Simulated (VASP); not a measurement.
# Cu5C2 in VASP: single point with r2SCAN+rVV10

Aim: the single point of Cu5C2 with r2SCAN+rVV10.

Everything below comes from runs of VASP 6.6.1. Logs are shortened: lines on timing, memory, paths and dates and some standing lists are left out, and cuts for length are marked.

## (1) The slab as given

The cell holds a slab with vacuum, 7 atoms: a = 2.556 Å, b = 2.556 Å, c = 23.948 Å, α = 90.00°, β = 90.00°, γ = 120.00°.

The cell was built by a generator and needn't be a form met in nature.

## (2) Single point, r2SCAN+rVV10

INCAR reads:

```
SYSTEM = Cu5C2
PREC     = Accurate       ! precision mode
ENCUT    = 520            ! plane-wave cutoff, eV
EDIFF    = 1E-6           ! SCF threshold, eV
ISMEAR   = -1             ! smearing method
SIGMA    = 0.05           ! smearing width, eV
LREAL    = .FALSE.        ! projectors in reciprocal space
LASPH    = .TRUE.         ! aspherical terms in the spheres
NELM     = 60             ! most SCF steps
ALGO     = Normal         ! electronic algorithm
ISIF     = 2              ! what is computed and relaxed
LWAVE    = .FALSE.        ! write WAVECAR
LCHARG   = .FALSE.        ! write CHGCAR
METAGGA  = R2SCAN         ! meta-GGA
LMIXTAU  = .TRUE.       
LUSE_VDW = .TRUE.       
IVDW_NL  = 2            
BPARAM   = 11.95        
CPARAM   = 0.0093
```

KPOINTS reads:

```
regular mesh
0
G
  12 12 1
  0 0 0
```

POSCAR reads:

```
Cu5C2
1.0
    2.5560000000      0.0000000000      0.0000000000
   -1.2780000000      2.2135609321      0.0000000000
    0.0000000000      0.0000000000     23.9480000000
Cu C
5 2
Direct
    0.0000000000      0.0000000000      0.2714214131
    0.3333333333      0.6666666667      0.3585685652
    0.6666666667      0.3333333333      0.4457157174
    0.0000000000      0.0000000000      0.5328628696
    0.3333333333      0.6666666667      0.6200100217
    0.3333333333      0.6666666667      0.7285785869
    0.6666666667      0.3333333333      0.7285785869
```

Potentials or basis: VASP PAW PBE potentials, release 64 (Cu, C).

Started as:

```console
$ cat potpaw_PBE.64/Cu/POTCAR potpaw_PBE.64/C/POTCAR > POTCAR
$ mpirun -np 1 vasp_std > vasp.out
```

OUTCAR:

```text
SYSTEM = Cu5C2
   PREC = Accurate
   ENCUT = 520
   EDIFF = 1E-6
   ISMEAR = -1
   LREAL = .FALSE.
   LASPH = .TRUE.
   NELM = 60
   ISIF = 2
   METAGGA = R2SCAN
   IVDW_NL = 2
   BPARAM = 11.95

 ion  position               nearest neighbor table
   1  0.000  0.000  0.271-   2 2.56   2 2.56   2 2.56
   2  0.333  0.667  0.359-   1 2.56   1 2.56   1 2.56   3 2.56   3 2.56   3 2.56
   3  0.667  0.333  0.446-   2 2.56   4 2.56   2 2.56   4 2.56   4 2.56   2 2.56
   4  0.000  0.000  0.533-   5 2.56   5 2.56   5 2.56   3 2.56   3 2.56   3 2.56
   5  0.333  0.667  0.620-   4 2.56   4 2.56   4 2.56
   6  0.333  0.667  0.729-   7 1.48   7 1.48   7 1.48
   7  0.667  0.333  0.729-   6 1.48   6 1.48   6 1.48

  LATTYP: Found a hexagonal cell.
 ALAT       =     2.5560000000
 C/A-ratio  =     9.3693270736

  Lattice vectors:

 A1 = (   2.5560000000,   0.0000000000,   0.0000000000)
 A2 = (  -1.2780000000,   2.2135609321,   0.0000000000)
 A3 = (   0.0000000000,   0.0000000000,  23.9480000000)

Analysis of symmetry for initial positions (statically):
=====================================================================
 Subroutine PRICEL returns:
 Original cell was already a primitive cell.

 Routine SETGRP: Setting up the symmetry group for a
 hexagonal supercell.

 Subroutine GETGRP returns: Found  6 space group operations
 (whereof  6 operations were pure point group operations)
 out of a pool of 24 trial point group operations.

The static configuration has the point symmetry C_3v.

Analysis of symmetry for dynamics (positions and initial velocities):
=====================================================================
 Subroutine PRICEL returns:
 Original cell was already a primitive cell.

 Routine SETGRP: Setting up the symmetry group for a
 hexagonal supercell.

 Subroutine GETGRP returns: Found  6 space group operations
 (whereof  6 operations were pure point group operations)
 out of a pool of 24 trial point group operations.

The dynamic configuration has the point symmetry C_3v.

 Subroutine INISYM returns: Found  6 space group operations
 (whereof  6 operations are pure point group operations),
 and found     1 'primitive' translations

----------------------------------------------------------------------------------------

                                     Primitive cell

  volume of cell :     135.4945

  direct lattice vectors                    reciprocal lattice vectors
     2.556000000  0.000000000  0.000000000     0.391236307  0.225880387  0.000000000
    -1.278000000  2.213560932  0.000000000     0.000000000  0.451760774  0.000000000
     0.000000000  0.000000000 23.948000000     0.000000000  0.000000000  0.041757140

  length of vectors
     2.556000000  2.556000000 23.948000000     0.451760774  0.451760774  0.041757140

  position of ions in fractional coordinates (direct lattice)
     0.000000000  0.000000000  0.271421413
     0.333333333  0.666666667  0.358568565
     0.666666667  0.333333333  0.445715717
     0.000000000  0.000000000  0.532862870
     0.333333333  0.666666667  0.620010022
     0.333333333  0.666666667  0.728578587
     0.666666667  0.333333333  0.728578587

  ion indices of the primitive-cell ions
   primitive index   ion index
                 1           1
                 2           2
                 3           3
                 4           4
                 5           5
                 6           6
                 7           7

----------------------------------------------------------------------------------------

 KPOINTS: regular mesh

Automatic generation of k-mesh.
 Grid dimensions read from file:
 generate k-points for:   12   12    1

 Generating k-lattice:

  Cartesian coordinates                     Fractional coordinates (reciprocal lattice)
     0.032603026  0.018823366  0.000000000     0.083333333  0.000000000  0.000000000
     0.000000000  0.037646731  0.000000000     0.000000000  0.083333333  0.000000000
     0.000000000  0.000000000  0.041757140     0.000000000  0.000000000  1.000000000

  Length of vectors
     0.037646731  0.037646731  0.041757140

  Shift w.r.t. Gamma in fractional coordinates (k-lattice)
     0.000000000  0.000000000  0.000000000

 Subroutine IBZKPT returns following result:
 ===========================================

 Found     19 irreducible k-points:

 Following reciprocal coordinates:
            Coordinates               Weight
  0.000000  0.000000  0.000000      1.000000
  0.083333 -0.000000  0.000000      6.000000
  0.166667  0.000000  0.000000      6.000000
  0.250000  0.000000  0.000000      6.000000
  0.333333  0.000000  0.000000      6.000000
  0.416667  0.000000  0.000000      6.000000
[... 11 lines left out ...]
  0.333333  0.250000  0.000000     12.000000
  0.333333  0.333333  0.000000      2.000000
   k-points           NKPTS =     19   k-points in BZ     NKDIM =     19   number of bands    NBANDS=     37
   number of dos      NEDOS =    301   number of ions     NIONS =      7
   total plane-waves  NPLWV =  72000
   dimension x,y,z NGX =    20 NGY =   20 NGZ =  180
   dimension x,y,z NGXF=    40 NGYF=   40 NGZF=  360
   ions per type =               5   2
   NGX,Y,Z   is equivalent  to a cutoff of  13.01, 13.01, 12.50 a.u.
   NGXF,Y,Z  is equivalent  to a cutoff of  26.02, 26.02, 24.99 a.u.
 SYSTEM =  Cu5C2
   PREC   = accura    normal or accurate (medium, high low for compatibility)
   ISTART =      0    job   : 0-new  1-cont  2-samecut
   ICHARG =      2    charge: 1-file 2-atom 10-const
   ISPIN  =      1    spin polarized calculation?
   LNONCOLLINEAR =      F non collinear calculations
   LSORBIT =      F    spin-orbit coupling
   LASPH  =      T    aspherical Exc in radial PAW
   ENCUT  =  520.0 eV  38.22 Ry    6.18 a.u.   4.75  4.75 44.53*2*pi/ulx,y,z
   NELM   =     60;   NELMIN=  2; NELMDL= -5     # of ELM steps
   EDIFF  = 0.1E-05   stopping-criterion for ELM
   LREAL  =      F    real-space projection
   EDIFFG = 0.1E-04   stopping-criterion for IOM
   NSW    =      0    number of steps for IOM
   IBRION =     -1    ionic relax: 0-MD 1-quasi-New 2-CG
   NFREE  =      0    steps in history (QN), initial steepest desc. (CG)
   ISIF   =      2    stress and relaxation
   ISYM   =      2    0-nonsym 1-usesym 2-fastsym
   POTIM  = 0.5000    time-step for ionic-motion
   TEBEG  =    0.0;   TEEND  =   0.0 temperature during run
   PSTRESS=    0.0 pullay stress
   NELECT =      63.0000    total number of electrons
   NUPDOWN=      -1.0000    fix difference up-down
   EMIN   =  10.00;   EMAX   =-10.00  energy-range for DOS
   EFERMI =   0.00;   METHOD = LEGACY
   ISMEAR =    -1;   SIGMA  =   0.05  broadening in eV -4-tet -1-fermi 0-gaus
   EFERMI_NEDOS =   21; number of points for ismear=-14 and -15
   IALGO  =     38    algorithm
   IMIX   =      4    mixing-type and parameters
     AMIX     =   0.40;   BMIX     =  1.00
     AMIX_MAG =   1.60;   BMIX_MAG =  1.00
  volume/ion in A,a.u.               =      19.36       130.62
  Fermi-wavevector in a.u.,A,eV,Ry     =   1.268278  2.396698 21.885370  1.608529
  Thomas-Fermi vector in A             =   2.401381
   LORBIT       =      0    0 simple, 1 ext, 2 COOP (PROOUT), +10 PAW based schemes
   METAGGA = R2SCAN    functional components
   LHFCALC =     F    Hartree Fock is set to
   AEXX    =    0.0000 exact exchange contribution
   IVDW_NL    =     2    kernel type
   BPARAM     =11.9500
   IVDW    =     0    specifies the selected vdW correction
   LEPSILON=     F    determine dielectric tensor
   LRPA    =     F    only Hartree local field effects (RPA)
 non-spin polarized calculation
  energy-cutoff  :      520.00
  volume of cell :      135.49
 maximum number of plane-waves:      3689
 NGX is ok and might be reduce to    20
   NGX =  9   NGY =  9   NGZ = 89

 number of electron      63.0000007 magnetization

 Free energy of the ion-electron system (eV)
  ---------------------------------------------------
  ext. energy  EPLUGINS =         0.00000000
  ---------------------------------------------------
  free energy    TOTEN  =       -70.85358043 eV

  energy without entropy =      -70.83529179  energy(sigma->0) =      -70.84443611

 E-fermi :   2.1063     XC(G=0):  -8.0089

 val. band max:        1.9674674278   @ k =   0.4167   0.0000   0.0000
 cond. band min:       2.1294184053   @ k =   0.1667   0.1667   0.0000
 fundamental gap:      0.1619509776
 Fermi energy:         2.1063297946

 k-point     1 :       0.0000    0.0000    0.0000
  band No.  band energies     occupation
      1     -18.8269      2.00000
      2      -7.3709      2.00000
      3      -6.9644      2.00000
      4      -6.1575      2.00000
      5      -4.8596      2.00000
      6      -3.6545      2.00000
[... 29 lines left out ...]
     36       5.8918      0.00000
     37       6.5428      0.00000

 k-point     2 :       0.0833   -0.0000    0.0000
  band No.  band energies     occupation
      1     -18.6640      2.00000
      2      -7.1476      2.00000
      3      -6.7536      2.00000
      4      -5.9442      2.00000
      5      -4.6547      2.00000
      6      -3.4720      2.00000
[... 29 lines left out ...]
     36       6.0926      0.00000
     37       6.7462      0.00000

 k-point     3 :       0.1667    0.0000    0.0000
  band No.  band energies     occupation
      1     -18.1772      2.00000
      2      -6.4971      2.00000
      3      -6.1321      2.00000
      4      -5.3251      2.00000
      5      -4.5217      2.00000
      6      -4.0815      2.00000
[... 29 lines left out ...]
     36       6.6921      0.00000
     37       7.3552      0.00000
[... 561 lines left out ...]
 k-point    18 :       0.3333    0.2500    0.0000
  band No.  band energies     occupation
      1     -13.2466      2.00000
      2     -11.2988      2.00000
      3      -8.4912      2.00000
      4      -2.2832      2.00000
      5      -2.2711      2.00000
      6      -2.1366      2.00000
[... 29 lines left out ...]
     36       7.3667      0.00000
     37       8.3378      0.00000

 k-point    19 :       0.3333    0.3333    0.0000
  band No.  band energies     occupation
      1     -12.0846      2.00000
      2     -12.0660      2.00000
      3      -9.2135      2.00000
      4      -2.0315      2.00000
      5      -2.0162      2.00000
      6      -1.9756      2.00000
[... 29 lines left out ...]
     36       6.6561      0.00000
     37       7.6597      0.00000

------------------------ aborting loop because EDIFF is reached ----------------------------------------

  FORCE on cell =-STRESS in cart. coord.  units (eV):
  Direction    XX          YY          ZZ          XY          YZ          ZX
  --------------------------------------------------------------------------------------
  -------------------------------------------------------------------------------------
  Total       -7.3382188     -7.3382188     -2.4631215      0.0000000     -0.0000000     -0.0000000
  in kB      -86.7720104    -86.7720104    -29.1255971      0.0000000     -0.0000000     -0.0000000
  external PRESSURE =     -67.5565393 kB  Pullay stress =       0.0000000 kB

 VOLUME and BASIS-vectors are now :
 -----------------------------------------------------------------------------
  energy-cutoff  :      520.00
  volume of cell :      135.49
      direct lattice vectors                 reciprocal lattice vectors
     2.556000000  0.000000000  0.000000000     0.391236307  0.225880387  0.000000000
    -1.278000000  2.213560932  0.000000000     0.000000000  0.451760774  0.000000000
     0.000000000  0.000000000 23.948000000     0.000000000  0.000000000  0.041757140

 POSITION                                       TOTAL-FORCE (eV/Angst)
 -----------------------------------------------------------------------------------
      0.00000      0.00000      6.50000        -0.000000      0.000000      0.278397
     -0.00000      1.47571      8.58700        -0.000000      0.000000     -0.004128
      1.27800      0.73785     10.67400         0.000000     -0.000000      0.020519
      0.00000      0.00000     12.76100        -0.000000      0.000000      0.108780
     -0.00000      1.47571     14.84800         0.000000     -0.000000     -0.480836
     -0.00000      1.47571     17.44800        -0.000000      0.000000     -0.038048
      1.27800      0.73785     17.44800        -0.000000      0.000000      0.115315
 -----------------------------------------------------------------------------------
    total drift:                                0.000002      0.000000      0.005089

  FREE ENERGIE OF THE ION-ELECTRON SYSTEM (eV)
  ---------------------------------------------------
  free  energy   TOTEN  =       -70.8535804306 eV

  energy  without entropy=      -70.8352917920  energy(sigma->0) =      -70.84443611
```

It took 38 min on 1 thread of Intel Xeon Platinum 8259CL at 2.50GHz (Skylake/Cascade Lake), shared host; peak memory 0.57 GiB.

What came out:

```yaml
Free_energy: -70.8536 eV
Largest_force: 0.481 eV/Å
Band_gap_on_the_k_mesh: none (metal or under the smearing width)
```

Forces in eV/Å, atoms in the order of the input:
```
Cu   0.000  0.000  0.278
Cu   0.000  0.000 -0.004
Cu   0.000  0.000  0.021
Cu   0.000  0.000  0.109
Cu   0.000  0.000 -0.481
C    0.000  0.000 -0.038
C    0.000  0.000  0.115
```

Levels at points of the mesh, in eV from the Fermi level:
| k point | band 29 | band 30 | band 31 | band 32 | band 33 | band 34 | band 35 | band 36 |
| --- | --- | --- | --- | --- | --- | --- | --- | --- |
| (0.00, 0.00, 0.00) | -2.13 | -1.90 | -1.90 | -1.74 | -1.74 | -0.78 | 0.48 | 3.79 |
| (0.50, 0.00, 0.00) | -1.46 | -0.64 | 0.10 | 0.73 | 1.21 | 1.55 | 1.84 | 4.35 |

Caveat: the PAW data sets were made with another functional, which shifts forces and pressure a little.
